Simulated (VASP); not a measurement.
# YVO4 (I4_1/amd) in VASP: single point with PBEsol

Aim: the single point of YVO4 with PBEsol.

Everything below comes from runs of VASP 6.6.1. Logs are shortened: lines on timing, memory, paths and dates and some standing lists are left out, and cuts for length are marked.

## 1. The cell of the first run

The structure is tetragonal, space group I4_1/amd (No. 141). Conventional cell: a = 6.969 Å, b = 6.969 Å, c = 6.165 Å, α = 90.00°, β = 90.00°, γ = 90.00°. Y (site symmetry -4m2) has 8 O at 2.23 to 2.39 Å and 2 V at 3.08 Å within 3.1 Å. Within 2.3 Å of V (site symmetry -4m2) lie 4 O at 1.69 Å. Within 2.4 Å of O (site symmetry m) lie 1 V at 1.69 Å and 2 Y at 2.23 to 2.39 Å.

## 2. Single point, PBEsol

Input file INCAR:

```
SYSTEM = YVO4
PREC = Accurate
ENCUT = 1340
EDIFF = 1E-6
ISMEAR = 0
SIGMA = 0.01
LREAL = .FALSE.
LASPH = .TRUE.
NELM = 120
ALGO = Normal
ISIF = 2
LWAVE = .FALSE.
LCHARG = .FALSE.
GGA = PS
NBANDS = 60
GGA_COMPAT = .FALSE.
```

Input file KPOINTS:

```
Automatic mesh
0
G
  4 4 4
  0 0 0
```

Input file POSCAR:

```
YVO4
1.0
   -3.4846628384      3.4846628384      3.0823332838
    3.4846628384     -3.4846628384      3.0823332838
    3.4846628384      3.4846628384     -3.0823332838
Y V O
2 2 8
Direct
    0.8750000000      0.1250000000      0.7500000000
    0.1250000000      0.8750000000      0.2500000000
    0.6250000000      0.3750000000      0.2500000000
    0.3750000000      0.6250000000      0.7500000000
    0.6361959920      0.1994404196      0.4367555724
    0.3638040080      0.8005595804      0.5632444276
    0.1994404196      0.2626848472      0.5632444276
    0.8005595804      0.7373151528      0.4367555724
    0.2626848472      0.1994404196      0.0632444276
    0.7373151528      0.8005595804      0.9367555724
    0.1994404196      0.6361959920      0.9367555724
    0.8005595804      0.3638040080      0.0632444276
```

Potentials or basis: VASP PAW PBE potentials, release 64 (Y_sv, V_sv, O_h).

On the command line:

```sh
$ cat potpaw_PBE.64/Y_sv/POTCAR potpaw_PBE.64/V_sv/POTCAR potpaw_PBE.64/O_h/POTCAR > POTCAR
$ mpirun -np 1 vasp_std > vasp.out
```

OUTCAR:

```text
SYSTEM = YVO4
   PREC = Accurate
   ENCUT = 1340
   EDIFF = 1E-6
   ISMEAR = 0
   LREAL = .FALSE.
   LASPH = .TRUE.
   NELM = 120
   ISIF = 2
   GGA = PS

 ion  position               nearest neighbor table
   1  0.875  0.125  0.750-   8 2.23   9 2.23   5 2.23  12 2.23  11 2.39   6 2.39   7 2.39  10 2.39
                             4 3.08   4 3.08   2 3.81   2 3.81   2 3.81   2 3.81
   2  0.125  0.875  0.250-   7 2.23  10 2.23   6 2.23  11 2.23   5 2.39  12 2.39   9 2.39   8 2.39
                             3 3.08   3 3.08   1 3.81   1 3.81   1 3.81   1 3.81
   3  0.625  0.375  0.250-   5 1.69  12 1.69   9 1.69   8 1.69   2 3.08   2 3.08
   4  0.375  0.625  0.750-   6 1.69  11 1.69  10 1.69   7 1.69   1 3.08   1 3.08
   5  0.636  0.199  0.437-   3 1.69   1 2.23   2 2.39
   6  0.364  0.801  0.563-   4 1.69   2 2.23   1 2.39
   7  0.199  0.263  0.563-   4 1.69   2 2.23   1 2.39
   8  0.801  0.737  0.437-   3 1.69   1 2.23   2 2.39
   9  0.263  0.199  0.063-   3 1.69   1 2.23   2 2.39
  10  0.737  0.801  0.937-   4 1.69   2 2.23   1 2.39
  11  0.199  0.636  0.937-   4 1.69   2 2.23   1 2.39
  12  0.801  0.364  0.063-   3 1.69   1 2.23   2 2.39

  LATTYP: Found a body centered tetragonal cell.
 ALAT       =     6.9693256768
 C/A-ratio  =     0.8845427597

  Lattice vectors:

 A1 = (  -3.4846628384,   3.4846628384,   3.0823332838)
 A2 = (   3.4846628384,  -3.4846628384,   3.0823332838)
 A3 = (   3.4846628384,   3.4846628384,  -3.0823332838)

Analysis of symmetry for initial positions (statically):
=====================================================================
 Subroutine PRICEL returns:
 Original cell was already a primitive cell.

 Routine SETGRP: Setting up the symmetry group for a
 body centered tetragonal supercell.

 Subroutine GETGRP returns: Found 16 space group operations
 (whereof  4 operations were pure point group operations)
 out of a pool of 16 trial point group operations.

The static configuration has the point symmetry C_2h.
 The point group associated with its full space group is D_4h.

Analysis of symmetry for dynamics (positions and initial velocities):
=====================================================================
 Subroutine PRICEL returns:
 Original cell was already a primitive cell.

 Routine SETGRP: Setting up the symmetry group for a
 body centered tetragonal supercell.

 Subroutine GETGRP returns: Found 16 space group operations
 (whereof  4 operations were pure point group operations)
 out of a pool of 16 trial point group operations.

The dynamic configuration has the point symmetry C_2h.
 The point group associated with its full space group is D_4h.

 Subroutine INISYM returns: Found 16 space group operations
 (whereof  4 operations are pure point group operations),
 and found     1 'primitive' translations

----------------------------------------------------------------------------------------

                                     Primitive cell

  volume of cell :     149.7136

  direct lattice vectors                    reciprocal lattice vectors
    -3.484662838  3.484662838  3.082333284     0.000000000  0.143485905  0.162214775
     3.484662838 -3.484662838  3.082333284     0.143485905  0.000000000  0.162214775
     3.484662838  3.484662838 -3.082333284     0.143485905  0.143485905  0.000000000

  length of vectors
     5.812618056  5.812618056  5.812618056     0.216568322  0.216568322  0.202919712

  position of ions in fractional coordinates (direct lattice)
     0.875000000  0.125000000  0.750000000
     0.125000000  0.875000000  0.250000000
     0.625000000  0.375000000  0.250000000
     0.375000000  0.625000000  0.750000000
     0.636195992  0.199440420  0.436755572
     0.363804008  0.800559580  0.563244428
     0.199440420  0.262684847  0.563244428
     0.800559580  0.737315153  0.436755572
     0.262684847  0.199440420  0.063244428
     0.737315153  0.800559580  0.936755572
     0.199440420  0.636195992  0.936755572
     0.800559580  0.363804008  0.063244428

  ion indices of the primitive-cell ions
   primitive index   ion index
                 1           1
                 2           2
                 3           3
                 4           4
                 5           5
                 6           6
                 7           7
                 8           8
                 9           9
                10          10
                11          11
                12          12

----------------------------------------------------------------------------------------

 KPOINTS: Automatic mesh

Automatic generation of k-mesh.
 Grid dimensions read from file:
 generate k-points for:    4    4    4

 Generating k-lattice:

  Cartesian coordinates                     Fractional coordinates (reciprocal lattice)
     0.000000000  0.035871476  0.040553694     0.250000000  0.000000000  0.000000000
     0.035871476  0.000000000  0.040553694     0.000000000  0.250000000  0.000000000
     0.035871476  0.035871476  0.000000000     0.000000000  0.000000000  0.250000000

  Length of vectors
     0.054142080  0.054142080  0.050729928

  Shift w.r.t. Gamma in fractional coordinates (k-lattice)
     0.000000000  0.000000000  0.000000000

 Subroutine IBZKPT returns following result:
 ===========================================

 Found     13 irreducible k-points:

 Following reciprocal coordinates:
            Coordinates               Weight
  0.000000  0.000000  0.000000      1.000000
  0.250000 -0.000000  0.000000      8.000000
  0.500000 -0.000000  0.000000      4.000000
  0.250000  0.250000  0.000000      8.000000
  0.500000  0.250000  0.000000     16.000000
 -0.250000  0.250000  0.000000      4.000000
  0.500000  0.500000  0.000000      2.000000
  0.250000  0.250000  0.250000      2.000000
 -0.250000  0.250000  0.250000      4.000000
  0.500000  0.500000  0.250000      4.000000
 -0.250000  0.500000  0.250000      8.000000
 -0.250000 -0.250000  0.250000      2.000000
  0.500000  0.500000  0.500000      1.000000
   k-points           NKPTS =     13   k-points in BZ     NKDIM =     13   number of bands    NBANDS=     60
   number of dos      NEDOS =    301   number of ions     NIONS =     12
   total plane-waves  NPLWV = 343000
   dimension x,y,z NGX =    70 NGY =   70 NGZ =   70
   dimension x,y,z NGXF=   140 NGYF=  140 NGZF=  140
   ions per type =               2   2   8
   NGX,Y,Z   is equivalent  to a cutoff of  20.02, 20.02, 20.02 a.u.
   NGXF,Y,Z  is equivalent  to a cutoff of  40.04, 40.04, 40.04 a.u.
 SYSTEM =  YVO4
   PREC   = accura    normal or accurate (medium, high low for compatibility)
   ISTART =      0    job   : 0-new  1-cont  2-samecut
   ICHARG =      2    charge: 1-file 2-atom 10-const
   ISPIN  =      1    spin polarized calculation?
   LNONCOLLINEAR =      F non collinear calculations
   LSORBIT =      F    spin-orbit coupling
   LASPH  =      T    aspherical Exc in radial PAW
   ENCUT  = 1340.0 eV  98.49 Ry    9.92 a.u.  17.35 17.35 17.35*2*pi/ulx,y,z
   NELM   =    120;   NELMIN=  2; NELMDL= -5     # of ELM steps
   EDIFF  = 0.1E-05   stopping-criterion for ELM
   LREAL  =      F    real-space projection
[... 7 lines left out ...]
   TEBEG  =    0.0;   TEEND  =   0.0 temperature during run
   PSTRESS=    0.0 pullay stress
   NELECT =      96.0000    total number of electrons
   NUPDOWN=      -1.0000    fix difference up-down
   EMIN   =  10.00;   EMAX   =-10.00  energy-range for DOS
   EFERMI =   0.00;   METHOD = LEGACY
   ISMEAR =     0;   SIGMA  =   0.01  broadening in eV -4-tet -1-fermi 0-gaus
   EFERMI_NEDOS =   21; number of points for ismear=-14 and -15
   IALGO  =     38    algorithm
   IMIX   =      4    mixing-type and parameters
     AMIX     =   0.40;   BMIX     =  1.00
     AMIX_MAG =   1.60;   BMIX_MAG =  1.00
  volume/ion in A,a.u.               =      12.48        84.19
  Fermi-wavevector in a.u.,A,eV,Ry     =   1.411708  2.667741 27.115315  1.992919
  Thomas-Fermi vector in A             =   2.533532
   LORBIT       =      0    0 simple, 1 ext, 2 COOP (PROOUT), +10 PAW based schemes
   GGA     = PS    functional components
   LHFCALC =     F    Hartree Fock is set to
   AEXX    =    0.0000 exact exchange contribution
   IVDW    =     0    specifies the selected vdW correction
   LEPSILON=     F    determine dielectric tensor
   LRPA    =     F    only Hartree local field effects (RPA)
 non-spin polarized calculation
 Gauss-broadening in eV      SIGMA  =   0.01
  energy-cutoff  :     1340.00
  volume of cell :      149.71
 maximum number of plane-waves:     16722
 NGX is ok and might be reduce to    70
   NGX = 35   NGY = 35   NGZ = 35

 number of electron      96.0000001 magnetization

 Free energy of the ion-electron system (eV)
  ---------------------------------------------------
  ext. energy  EPLUGINS =         0.00000000
  ---------------------------------------------------
  free energy    TOTEN  =      -111.48088564 eV

  energy without entropy =     -111.48088564  energy(sigma->0) =     -111.48088564

 E-fermi :   2.3223     XC(G=0): -10.8025

 val. band max:        2.0938427927   @ k =   0.0000   0.0000   0.0000
 cond. band min:       5.0582075174   @ k =   0.0000   0.0000   0.0000
 fundamental gap:      2.9643647247
 Fermi energy:         2.3223291585

 k-point     1 :       0.0000    0.0000    0.0000
  band No.  band energies     occupation
      1     -61.1198      2.00000
      2     -61.1189      2.00000
      3     -37.0492      2.00000
      4     -37.0129      2.00000
      5     -35.3807      2.00000
      6     -35.3804      2.00000
[... 52 lines left out ...]
     59       8.6581      0.00000
     60       9.6869      0.00000

 k-point     2 :       0.2500   -0.0000    0.0000
  band No.  band energies     occupation
      1     -61.1197      2.00000
      2     -61.1190      2.00000
      3     -37.0476      2.00000
      4     -37.0183      2.00000
      5     -35.3782      2.00000
      6     -35.3775      2.00000
[... 52 lines left out ...]
     59       9.3978      0.00000
     60       9.7990      0.00000

 k-point     3 :       0.5000   -0.0000    0.0000
  band No.  band energies     occupation
      1     -61.1196      2.00000
      2     -61.1191      2.00000
      3     -37.0446      2.00000
      4     -37.0251      2.00000
      5     -35.3760      2.00000
      6     -35.3743      2.00000
[... 619 lines left out ...]
     59       9.7210      0.00000
     60       9.8143      0.00000

 k-point    13 :       0.5000    0.5000    0.5000
  band No.  band energies     occupation
      1     -61.1193      2.00000
      2     -61.1193      2.00000
      3     -37.0312      2.00000
      4     -37.0312      2.00000
      5     -35.3804      2.00000
      6     -35.3804      2.00000
[... 52 lines left out ...]
     59       9.6367      0.00000
     60       9.6794      0.00000

------------------------ aborting loop because EDIFF is reached ----------------------------------------

  FORCE on cell =-STRESS in cart. coord.  units (eV):
  Direction    XX          YY          ZZ          XY          YZ          ZX
  --------------------------------------------------------------------------------------
  -------------------------------------------------------------------------------------
  Total        7.6411875      7.6411875      7.7177427      0.0000000     -0.0000000     -0.0000000
  in kB       81.7730745     81.7730745     82.5923385      0.0000000     -0.0000000     -0.0000000
  external PRESSURE =      82.0461625 kB  Pullay stress =       0.0000000 kB

 VOLUME and BASIS-vectors are now :
 -----------------------------------------------------------------------------
  energy-cutoff  :     1340.00
  volume of cell :      149.71
      direct lattice vectors                 reciprocal lattice vectors
    -3.484662838  3.484662838  3.082333284     0.000000000  0.143485905  0.162214775
     3.484662838 -3.484662838  3.082333284     0.143485905  0.000000000  0.162214775
     3.484662838  3.484662838 -3.082333284     0.143485905  0.143485905  0.000000000

 POSITION                                       TOTAL-FORCE (eV/Angst)
 -----------------------------------------------------------------------------------
     -0.00000      5.22699      0.77058         0.000000     -0.000000     -0.000000
      3.48466     -1.74233      2.31175        -0.000000      0.000000     -0.000000
     -0.00000      1.74233      2.31175         0.000000     -0.000000     -0.000000
      3.48466      1.74233      0.77058         0.000000      0.000000     -0.000000
      0.00000      3.04389      1.22948        -0.000000      0.059244     -0.051948
      3.48466      0.44077      1.85285         0.000000     -0.059244      0.051948
      2.18310      1.74233     -0.31168        -0.059244     -0.000000     -0.051948
      1.30156      1.74233      3.39402         0.059244      0.000000      0.051948
     -0.00000      0.44077      1.22948         0.000000     -0.059244     -0.051948
      3.48466      3.04389      1.85285         0.000000      0.059244      0.051948
      4.78622      1.74233     -0.31168         0.059244     -0.000000     -0.051948
     -1.30156      1.74233      3.39402        -0.059244      0.000000      0.051948
 -----------------------------------------------------------------------------------
    total drift:                               -0.000000     -0.000000      0.000000

  FREE ENERGIE OF THE ION-ELECTRON SYSTEM (eV)
  ---------------------------------------------------
  free  energy   TOTEN  =      -111.4808856351 eV

  energy  without entropy=     -111.4808856351  energy(sigma->0) =     -111.48088564
```

It took 13 min on 1 thread of Intel Xeon Platinum 8259CL at 2.50GHz (Skylake/Cascade Lake), shared host; peak memory 0.97 GiB.

What came out:

```yaml
Free_energy: -111.4809 eV
Pressure: 8.2 GPa
Largest_force: 0.079 eV/Å
Band_gap_on_the_k_mesh: 2.96 eV
```

Forces on the atoms (eV/Å):
```
Y    0.000  0.000  0.000
Y    0.000  0.000  0.000
V    0.000  0.000  0.000
V    0.000  0.000  0.000
O    0.000  0.059 -0.052
O    0.000 -0.059  0.052
O   -0.059  0.000 -0.052
O    0.059  0.000  0.052
O    0.000 -0.059 -0.052
O    0.000  0.059  0.052
O    0.059  0.000 -0.052
O   -0.059  0.000  0.052
```

Stress tensor (GPa, compression positive):
```
8.18 0.00 0.00
0.00 8.18 0.00
0.00 0.00 8.26
```

Caveat: the cell stands under pressure; the PAW data sets were made with another functional, which shifts forces and pressure a little.
